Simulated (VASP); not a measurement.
Calculation: PBE GGA, VASP's PBE PAW potentials (set 64) (plane waves; VASP 6.6.1).

VASP ran on this input.

INCAR:
```
! general
SYSTEM   =  Mo
PREC     =  Accurate
ENCUT    =  400   ! plane-wave cut-off (eV)
LREAL    =  .FALSE.   ! projection in real space or not
LASPH    =  .TRUE.

! electronic loop
EDIFF    =  1E-6   ! SCF stop (eV)
NELM     =  100
ALGO     =  Normal   ! blocked Davidson
LMAXMIX  =  4

! smearing
ISMEAR   =  1   ! Methfessel-Paxton
SIGMA    =  0.1

! functional
GGA      =  PE   ! PBE

! ions
ISIF     =  2

! output
LWAVE    =  .FALSE.
LCHARG   =  .FALSE.
```

File KPOINTS:
```
kpoints
0
Gamma
 2 2 2
0 0 0
```

File POSCAR:
```
Mo
2.7522310
 -0.5790814797   0.5806242281   0.5723113358
  0.5790814797  -0.5806242281   0.5723113358
  0.5790814797   0.5806242281  -0.5723113358
Mo
1
Cartesian
  0.0000000000   0.0000000000   0.0000000000
```

POTCAR, in this order: Mo_sv (PBE.64 set). Program: vasp_std.

The resulting files:

**OSZICAR**
```
       N       E                     dE             d eps       ncg     rms          rms(c)
DAV:   1     0.792625687789E+02    0.79263E+02   -0.72816E+03   110   0.109E+03
DAV:   2    -0.998467017453E+01   -0.89247E+02   -0.86986E+02   125   0.311E+02
DAV:   3    -0.108472331776E+02   -0.86256E+00   -0.85516E+00   122   0.320E+01
DAV:   4    -0.108495338707E+02   -0.23007E-02   -0.23006E-02   122   0.197E+00
DAV:   5    -0.108495455013E+02   -0.11631E-04   -0.11630E-04   136   0.130E-01    0.190E+01
DAV:   6    -0.975224967325E+01    0.10973E+01   -0.17988E+00   110   0.163E+01    0.504E+00
DAV:   7    -0.989036775409E+01   -0.13812E+00   -0.29634E+00   110   0.666E+00    0.656E+00
DAV:   8    -0.974510008792E+01    0.14527E+00   -0.63177E-02   122   0.262E+00    0.423E+00
DAV:   9    -0.973797341281E+01    0.71267E-02   -0.89325E-04   128   0.294E-01    0.397E+00
DAV:  10    -0.970339964083E+01    0.34574E-01   -0.15446E-01   110   0.272E+00    0.142E+00
DAV:  11    -0.969988453404E+01    0.35151E-02   -0.38760E-03   122   0.493E-01    0.789E-01
DAV:  12    -0.969933597479E+01    0.54856E-03   -0.98055E-04   110   0.383E-01    0.432E-01
DAV:  13    -0.969928039312E+01    0.55582E-04   -0.90858E-05   122   0.129E-01    0.279E-01
DAV:  14    -0.969926384169E+01    0.16551E-04   -0.21517E-04   110   0.233E-01    0.672E-02
DAV:  15    -0.969925284164E+01    0.11000E-04   -0.10161E-05   116   0.288E-02    0.354E-02
DAV:  16    -0.969925059941E+01    0.22422E-05   -0.29840E-06    93   0.234E-02    0.436E-03
DAV:  17    -0.969925046348E+01    0.13593E-06   -0.23846E-07    64   0.405E-03
   1 F= -.96992505E+01 E0= -.96945684E+01  d E =-.140462E-01
```

### OUTCAR
```
------------------------ aborting loop because EDIFF is reached ----------------------------------------
  FORCE on cell =-STRESS in cart. coord.  units (eV):
  Direction    XX          YY          ZZ          XY          YZ          ZX
  --------------------------------------------------------------------------------------
  Total        2.3799376      4.7988835     -5.7232421      0.0000000      0.0000000      0.0000000
  in kB      237.6262079    479.1472204   -571.4403267      0.0000000      0.0000000      0.0000000
  external PRESSURE =      48.4443672 kB  Pullay stress =       0.0000000 kB
  volume of cell :       16.05
      direct lattice vectors                 reciprocal lattice vectors
    -1.593766000  1.598012000  1.575133000     0.000000000  0.312888764  0.317433512
     1.593766000 -1.598012000  1.575133000     0.313722341  0.000000000  0.317433512
     1.593766000  1.598012000 -1.575133000     0.313722341  0.312888764  0.000000000
 POSITION                                       TOTAL-FORCE (eV/Angst)
 -----------------------------------------------------------------------------------
      0.00000      0.00000      0.00000         0.000000      0.000000      0.000000
 -----------------------------------------------------------------------------------
    total drift:                                0.000000      0.000000      0.000000
  FREE ENERGIE OF THE ION-ELECTRON SYSTEM (eV)
  ---------------------------------------------------
  free  energy   TOTEN  =        -9.6992504635 eV

  energy  without entropy=       -9.6852042824  energy(sigma->0) =       -9.69456840
```
(Selected blocks of OUTCAR.)

The crystal is Mo in the bcc structure, with the cell slightly strained from cubic to body-centred orthorhombic. The cell was not relaxed at this level. The k-mesh is coarse (spacing up to 1.40 per Å, 2π included), far too coarse for a metal, so the energy and the large, uneven stress are not converged and say little about the real response to the strain. The run is one of a series of settings (KPOINTS 2×2×2 Γ-centred mesh against the base run), some of them coarse on purpose.
